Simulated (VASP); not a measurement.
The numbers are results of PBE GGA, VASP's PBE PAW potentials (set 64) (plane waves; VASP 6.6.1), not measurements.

VASP input:

### KPOINTS
```
kpoints
0
Gamma
  3 3 3
0.5 0.5 0.5
```

**POSCAR**
```
FeO
1
    0.0000000000     2.1491170000     2.1491170000
    2.1491170000     0.0000000000     2.1491170000
    2.1491170000     2.1491170000     0.0000000000
Fe O
1 1
Direct
  0.0000000000   0.0000000000   0.0000000000
  0.5000000000   0.5000000000   0.5000000000
```

### INCAR
```
SYSTEM = FeO
PREC = Accurate
ENCUT = 240
EDIFF = 1E-6
NELM = 100
ALGO = Normal
LREAL = .FALSE.
LASPH = .TRUE.
ISMEAR = 0
SIGMA = 0.2
GGA = PE
LMAXMIX = 4
LWAVE = .FALSE.
LCHARG = .FALSE.
ISIF = 2
```

POTCAR, in this order: Fe O (PBE.64 set). Program: vasp_std.

Output

OSZICAR:
```
       N       E                     dE             d eps       ncg     rms          rms(c)
DAV:   1     0.386505289230E+02    0.38651E+02   -0.48803E+03   140   0.767E+02
DAV:   2    -0.132470406756E+02   -0.51898E+02   -0.47517E+02   132   0.197E+02
DAV:   3    -0.153856004924E+02   -0.21386E+01   -0.20605E+01   165   0.429E+01
DAV:   4    -0.154031454224E+02   -0.17545E-01   -0.17535E-01   132   0.405E+00
DAV:   5    -0.154032451335E+02   -0.99711E-04   -0.99710E-04   162   0.318E-01    0.133E+01
DAV:   6    -0.150551497519E+02    0.34810E+00   -0.17542E+01   140   0.594E+01    0.131E+01
DAV:   7    -0.137803131296E+02    0.12748E+01   -0.94908E+00   143   0.441E+01    0.566E+00
DAV:   8    -0.137730352704E+02    0.72779E-02   -0.55953E-01   148   0.946E+00    0.672E-01
DAV:   9    -0.137716246936E+02    0.14106E-02   -0.25281E-02   147   0.230E+00    0.231E-01
DAV:  10    -0.137721479282E+02   -0.52323E-03   -0.39022E-04   161   0.243E-01    0.102E-01
DAV:  11    -0.137722794356E+02   -0.13151E-03   -0.87447E-05   154   0.113E-01    0.159E-02
DAV:  12    -0.137722743289E+02    0.51066E-05   -0.11228E-05   182   0.470E-02    0.448E-03
DAV:  13    -0.137722742809E+02    0.48008E-07   -0.16101E-06    72   0.164E-02
   1 F= -.13772274E+02 E0= -.13711714E+02  d E =-.121120E+00
```

File OUTCAR:
```
------------------------ aborting loop because EDIFF is reached ----------------------------------------
  FORCE on cell =-STRESS in cart. coord.  units (eV):
  Direction    XX          YY          ZZ          XY          YZ          ZX
  --------------------------------------------------------------------------------------
  Total      -16.1515677    -16.1515677    -16.1515677      0.0000000      0.0000000      0.0000000
  in kB    -1303.5121703  -1303.5121703  -1303.5121703      0.0000000      0.0000000      0.0000000
  external PRESSURE =   -1303.5121703 kB  Pullay stress =       0.0000000 kB
  volume of cell :       19.85
      direct lattice vectors                 reciprocal lattice vectors
     0.000000000  2.149117000  2.149117000    -0.232653690  0.232653690  0.232653690
     2.149117000  0.000000000  2.149117000     0.232653690 -0.232653690  0.232653690
     2.149117000  2.149117000  0.000000000     0.232653690  0.232653690 -0.232653690
 POSITION                                       TOTAL-FORCE (eV/Angst)
 -----------------------------------------------------------------------------------
      0.00000      0.00000      0.00000         0.000000      0.000000      0.000000
      2.14912      2.14912      2.14912         0.000000      0.000000     -0.000000
 -----------------------------------------------------------------------------------
    total drift:                                0.000000      0.000000      0.000000
  FREE ENERGIE OF THE ION-ELECTRON SYSTEM (eV)
  ---------------------------------------------------
  free  energy   TOTEN  =       -13.7722742809 eV

  energy  without entropy=      -13.6511545371  energy(sigma->0) =      -13.71171441
```
(Selected blocks of OUTCAR.)

### OUTCAR
```
 val. band max:        5.5859470128   @ k =   0.5000   0.5000   0.1667

 cond. band min:       5.7925033155   @ k =   0.5000   0.5000   0.1667


 Fermi energy:         5.6538122727

 k-point     1 :       0.1667    0.1667    0.1667
  band No.  band energies     occupation
      1     -15.2636      2.00000
      2       0.2735      2.00000
      3       1.0875      2.00000
      4       1.0876      2.00000
      5       4.5480      2.00000
      6       4.5482      2.00000
      7       4.5826      2.00000
      8       5.5735      1.43011
      9       5.5737      1.42873
     10       7.8958      0.00000
     11      19.1777      0.00000

 k-point     2 :       0.5000    0.1667    0.1667
  band No.  band energies     occupation
      1     -14.5253      2.00000
      2      -1.9169      2.00000
      3      -0.0736      2.00000
      4       0.0686      2.00000
      5       5.0847      1.99994
      6       5.1239      1.99982
      7       5.3855      1.94224
      8       6.1659      0.00029
      9       7.3242      0.00000
     10      11.6510      0.00000
     11      15.6424      0.00000

 k-point     3 :      -0.1667    0.1667    0.1667
  band No.  band energies     occupation
      1     -14.7878      2.00000
      2      -1.1887      2.00000
      3       0.4737      2.00000
      4       0.7669      2.00000
      5       4.1950      2.00000
      6       5.2134      1.99816
      7       5.3671      1.95741
      8       5.8177      0.24665
      9       6.3254      0.00000
     10      10.7254      0.00000
     11      17.1842      0.00000

 k-point     4 :       0.5000    0.5000    0.1667
  band No.  band energies     occupation
      1     -14.4725      2.00000
      2      -1.4554      2.00000
      3      -0.0201      2.00000
      4       0.4607      2.00000
      5       3.8325      2.00000
      6       5.5080      1.69747
      7       5.5859      1.36869
      8       5.7925      0.32674
      9       5.8901      0.09471
...
```

The cut-off of 240 eV is far too low for oxygen's PAW potential: the total energy and band energies aren't converged in it, and the stress carries a large Pulay error, which pulls relaxed volumes low. The printed pressure is thus no property of FeO.

The structure comes from a computed database's FeO entry; how it stands against other phases isn't given here. The cell was not relaxed at this level. The k-mesh is coarse (spacing up to 0.84 per Å, 2π included), so the numbers may not be converged in it. The run is one of a series of settings (ENCUT = 240, ISPIN removed, the spin start removed, KPOINTS 3×3×3 Γ-centred mesh shifted by (0.5, 0.5, 0.5) against the base run), some of them coarse on purpose. The run is not spin-polarised, so no magnetic state was tried, though real FeO is an antiferromagnetic insulator at low temperature. The state found is a metal: band 8 lies below the Fermi energy at k-point 1 and above it at k-point 2. The printed "val. band max" and "cond. band min" are only the levels nearest the Fermi energy on this coarse mesh, not the edges of a gap.
